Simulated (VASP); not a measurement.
Computed with r2SCAN meta-GGA, VASP's PBE PAW potentials (set 64) (plane waves; VASP 6.6.1).

The input files of a VASP run:

### POSCAR
```
KCl
1
    0.0000000000     3.1450000000     3.1450000000
    3.1450000000     0.0000000000     3.1450000000
    3.1450000000     3.1450000000     0.0000000000
K Cl
1 1
Direct
  0.0000000000   0.0000000000   0.0000000000
  0.5000000000   0.5000000000   0.5000000000
```

### KPOINTS
```
Automatic mesh
0
Gamma
7 7 7
0 0 0
```

**INCAR**
```
SYSTEM=KCl
PREC=Accurate; ENCUT=400; LREAL=.FALSE.
LASPH=.TRUE.
EDIFF=1E-8; NELM=100; ALGO=Normal
LMIXTAU=.TRUE.
ISMEAR=0; SIGMA=0.05
METAGGA=R2SCAN
IBRION=1; NSW=30; ISIF=2
EDIFFG=-0.001
LWAVE=.FALSE.; LCHARG=.FALSE.
```

POTCAR, in this order: K_sv Cl (PBE.64 set). Program: vasp_std.

What VASP printed:

**OUTCAR**
```
 ion  position               nearest neighbor table
   1  0.000  0.000  0.000-   2 3.15   2 3.15   2 3.15   2 3.15   2 3.15   2 3.15
   2  0.500  0.500  0.500-   1 3.15   1 3.15   1 3.15   1 3.15   1 3.15   1 3.15
  LATTYP: Found a face centered cubic cell.
 ALAT       =     6.2900000000
 Subroutine PRICEL returns:
 Original cell was already a primitive cell.
 Subroutine GETGRP returns: Found 48 space group operations
The static configuration has the point symmetry O_h .
The dynamic configuration has the point symmetry O_h .
 Subroutine INISYM returns: Found 48 space group operations
 Subroutine IBZKPT returns following result:
 Found     20 irreducible k-points:

 Following reciprocal coordinates:
            Coordinates               Weight
  0.000000  0.000000  0.000000      1.000000
  0.142857  0.000000  0.000000      8.000000
  0.285714  0.000000  0.000000      8.000000
  0.428571  0.000000  0.000000      8.000000
  0.142857  0.142857  0.000000      6.000000
  0.285714  0.142857  0.000000     24.000000
  0.428571  0.142857  0.000000     24.000000
 -0.428571  0.142857  0.000000     24.000000
 -0.285714  0.142857  0.000000     24.000000
 -0.142857  0.142857  0.000000     12.000000
  0.285714  0.285714  0.000000      6.000000
  0.428571  0.285714  0.000000     24.000000
 -0.428571  0.285714  0.000000     24.000000
 -0.285714  0.285714  0.000000     12.000000
  0.428571  0.428571  0.000000      6.000000
 -0.428571  0.428571  0.000000     12.000000
  0.428571  0.285714  0.142857     24.000000
 -0.428571  0.285714  0.142857     48.000000
 -0.428571  0.428571  0.142857     24.000000
 -0.285714  0.428571  0.142857     24.000000
   k-points           NKPTS =     20   k-points in BZ     NKDIM =     20   number of bands    NBANDS=     12
   number of dos      NEDOS =    301   number of ions     NIONS =      2
   total plane-waves  NPLWV =  27000
   dimension x,y,z NGX =    30 NGY =   30 NGZ =   30
   dimension x,y,z NGXF=    60 NGYF=   60 NGZF=   60
   ions per type =               1   1
   PREC   = accura    normal or accurate (medium, high low for compatibility)
   ISTART =      0    job   : 0-new  1-cont  2-samecut
   ICHARG =      2    charge: 1-file 2-atom 10-const
   ISPIN  =      1    spin polarized calculation?
   LNONCOLLINEAR =      F non collinear calculations
   LSORBIT =      F    spin-orbit coupling
   INIWAV =      1    electr: 0-lowe 1-rand  2-diag
   ENCUT  =  400.0 eV  29.40 Ry    5.42 a.u.   7.25  7.25  7.25*2*pi/ulx,y,z
   NELM   =    100;   NELMIN=  2; NELMDL= -5     # of ELM steps
   EDIFF  = 0.1E-07   stopping-criterion for ELM
   LREAL  =      F    real-space projection
   NLSPLINE    = F    spline interpolate recip. space projectors
   LMAXMIX     =    2 max onsite mixed and CHGCAR
   VOSKOWN=      0    Vosko Wilk Nusair interpolation
   EDIFFG = -.1E-02   stopping-criterion for IOM
   NSW    =     30    number of steps for IOM
   NBLOCK =      1;   KBLOCK =     30    inner block; outer block
   IBRION =      1    ionic relax: 0-MD 1-quasi-New 2-CG
   NFREE  =      0    steps in history (QN), initial steepest desc. (CG)
   ISIF   =      2    stress and relaxation
   ISYM   =      2    0-nonsym 1-usesym 2-fastsym
   TEIN   =    0.0    initial temperature
   TEBEG  =    0.0;   TEEND  =   0.0 temperature during run
   SMASS  =  -3.00    Nose mass-parameter (am)
   PSTRESS=    0.0 pullay stress
   NELECT =      16.0000    total number of electrons
   EFERMI =   0.00;   METHOD = LEGACY
   ISMEAR =     0;   SIGMA  =   0.05  broadening in eV -4-tet -1-fermi 0-gaus
   IALGO  =     38    algorithm
   LDIAG  =      T    sub-space diagonalisation (order eigenvalues)
   IMIX   =      4    mixing-type and parameters
     AMIX     =   0.40;   BMIX     =  1.00
     AMIX_MAG =   1.60;   BMIX_MAG =  1.00
...
```

File OSZICAR:
```
       N       E                     dE             d eps       ncg     rms          rms(c)
DAV:   1     0.812146017111E+02    0.81215E+02   -0.64760E+03   480   0.997E+02
DAV:   2    -0.148646693629E+02   -0.96079E+02   -0.91459E+02   648   0.262E+02
DAV:   3    -0.204956535145E+02   -0.56310E+01   -0.56078E+01   608   0.578E+01
DAV:   4    -0.206906729352E+02   -0.19502E+00   -0.19460E+00   812   0.103E+01
DAV:   5    -0.206922551223E+02   -0.15822E-02   -0.15821E-02   616   0.100E+00    0.332E+00
DAV:   6    -0.165510781344E+02    0.41412E+01   -0.16000E+00   656   0.132E+01    0.303E+00
DAV:   7    -0.161757804479E+02    0.37530E+00   -0.37837E-01   828   0.706E+00    0.828E-01
DAV:   8    -0.172996025224E+02   -0.11238E+01   -0.41771E-01   536   0.571E+00    0.126E+00
DAV:   9    -0.164166209664E+02    0.88298E+00   -0.15336E-01   532   0.412E+00    0.946E-01
DAV:  10    -0.164745559919E+02   -0.57935E-01   -0.23775E-01   488   0.532E+00    0.263E-01
DAV:  11    -0.164905342171E+02   -0.15978E-01   -0.12339E-02   600   0.141E+00    0.243E-01
DAV:  12    -0.164649808723E+02    0.25553E-01   -0.16866E-02   492   0.171E+00    0.256E-01
DAV:  13    -0.164718452844E+02   -0.68644E-02   -0.12684E-02   488   0.142E+00    0.116E-01
DAV:  14    -0.164992441405E+02   -0.27399E-01   -0.57114E-03   488   0.999E-01    0.693E-02
DAV:  15    -0.164986595928E+02    0.58455E-03   -0.12929E-04   724   0.107E-01    0.917E-02
DAV:  16    -0.165024538707E+02   -0.37943E-02   -0.18459E-03   492   0.530E-01    0.465E-02
DAV:  17    -0.165024786358E+02   -0.24765E-04   -0.16751E-04   544   0.123E-01    0.253E-02
DAV:  18    -0.165024945972E+02   -0.15961E-04   -0.17265E-05   592   0.481E-02    0.159E-02
DAV:  19    -0.165025000955E+02   -0.54983E-05   -0.82119E-06   552   0.291E-02    0.126E-02
DAV:  20    -0.165025028720E+02   -0.27764E-05   -0.29022E-06   584   0.181E-02    0.554E-03
DAV:  21    -0.165025026985E+02    0.17351E-06   -0.33939E-07   620   0.697E-03    0.199E-03
DAV:  22    -0.165025023785E+02    0.31991E-06   -0.28872E-07   544   0.721E-03    0.194E-03
DAV:  23    -0.165025027841E+02   -0.40559E-06   -0.20656E-07   540   0.628E-03    0.103E-03
DAV:  24    -0.165025027457E+02    0.38437E-07   -0.39215E-08   576   0.261E-03    0.567E-04
DAV:  25    -0.165025028456E+02   -0.99948E-07   -0.12518E-08   404   0.121E-03    0.243E-04
DAV:  26    -0.165025027566E+02    0.88996E-07   -0.49550E-09   392   0.726E-04    0.135E-04
DAV:  27    -0.165025027801E+02   -0.23453E-07   -0.63479E-10   344   0.257E-04    0.487E-05
DAV:  28    -0.165025027784E+02    0.17053E-08   -0.10654E-09   384   0.417E-04
   1 F= -.16502503E+02 E0= -.16502503E+02  d E =-.165025E+02
```

File OUTCAR:
```
------------------------ aborting loop because EDIFF is reached ----------------------------------------
  FORCE on cell =-STRESS in cart. coord.  units (eV):
  Direction    XX          YY          ZZ          XY          YZ          ZX
  --------------------------------------------------------------------------------------
  Total        0.0060268      0.0060268      0.0060268     -0.0000000      0.0000000      0.0000000
  in kB        0.1552042      0.1552042      0.1552042     -0.0000000      0.0000000      0.0000000
  external PRESSURE =       0.1552042 kB  Pullay stress =       0.0000000 kB
  volume of cell :       62.21
      direct lattice vectors                 reciprocal lattice vectors
     0.000000000  3.145000000  3.145000000    -0.158982512  0.158982512  0.158982512
     3.145000000  0.000000000  3.145000000     0.158982512 -0.158982512  0.158982512
     3.145000000  3.145000000  0.000000000     0.158982512  0.158982512 -0.158982512
  FREE ENERGIE OF THE ION-ELECTRON SYSTEM (eV)
  ---------------------------------------------------
  free  energy   TOTEN  =       -16.5025027784 eV

  energy  without entropy=      -16.5025027784  energy(sigma->0) =      -16.50250278

 reached required accuracy - stopping structural energy minimisation
```
(Selected blocks of OUTCAR.)

The compound is KCl in the rock salt structure. The cell was not relaxed at this level. The start is the result of an earlier pass.
